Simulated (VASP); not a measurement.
**Ga2AsN (an interface model): electrostatic potential with PBE**

Ga2AsN (an interface model):

```xyz
16
Lattice="3.6265 0.0000 0.0000 0.0000 5.1286 0.0000 0.0000 0.0000 14.9054" Properties=species:S:1:pos:R:3 pbc="T T T"
Ga    0.0000    0.2432    0.2852
Ga    1.8132    2.7934    2.7685
Ga    0.0000    0.2309    4.7717
Ga    1.8132    2.8068    7.2521
Ga    0.0000    4.9419    8.9845
Ga    1.8132    2.4332   10.4308
Ga    0.0000    4.9984   12.0155
Ga    1.8132    2.3805   13.4629
As    0.0000    1.2700    2.5645
As    1.8132    3.8319    0.5509
As    0.0000    1.2663    6.9912
As    1.8132    3.8356    4.9738
N     0.0000    1.1833   10.4550
N     1.8132    3.8129    8.9452
N     0.0000    1.2516   13.4996
N     1.8132    3.7488   11.9908
```

```
Program                : VASP 6.6.1
Task                   : electrostatic potential
Functional             : PBE
Potentials or basis    : VASP PAW PBE potentials, release 64 (Ga_d, As, N)
Cutoff                 : 520 eV
k mesh                 : 7 × 5 × 2
Occupations            : gaussian, width 0.05 eV
Spin                   : no spin polarisation
Further INCAR settings : ALGO = Normal; EDIFF = 1e-06
```

```json
{"Pressure": "-1.3 GPa", "Largest force": "0.019 eV/Å", "Band gap on the k mesh": "none (metal or under the smearing width)"}
```

Forces in eV/Å, atoms in the order of the input:
```
Ga   0.000  0.008  0.007
Ga   0.000  0.009 -0.006
Ga   0.000  0.006  0.010
Ga   0.000  0.009  0.001
Ga   0.000 -0.006 -0.018
Ga   0.000 -0.002 -0.007
Ga   0.000 -0.002  0.004
Ga   0.000 -0.009  0.007
As   0.000  0.002  0.007
As   0.000  0.001 -0.008
As   0.000 -0.001 -0.004
As   0.000 -0.002 -0.001
N    0.000  0.000  0.009
N    0.000  0.001  0.010
N    0.000 -0.010 -0.004
N    0.000 -0.004 -0.009
```

Stress tensor (GPa, compression positive):
```
-0.98  0.00  0.00
 0.00 -2.95  0.00
 0.00  0.00  0.04
```

Levels at points of the mesh, in eV from the Fermi level:
| k point | band 68 | band 69 | band 70 | band 71 | band 72 | band 73 | band 74 | band 75 | band 76 | band 77 |
| --- | --- | --- | --- | --- | --- | --- | --- | --- | --- | --- |
| (0.00, 0.00, 0.00) | -1.43 | -1.32 | -1.18 | -1.12 | -0.28 | 0.06 | 0.35 | 0.74 | 1.09 | 1.56 |
| (0.00, 0.00, 0.50) | -1.93 | -1.18 | -1.15 | -0.51 | -0.28 | 0.10 | 0.35 | 0.49 | 1.16 | 1.62 |

It took 2.1 min on 8 MPI ranks on Intel(R) Xeon(R) Platinum 8488C (Sapphire Rapids), with other jobs on the host, peak memory 0.62 GiB a rank.
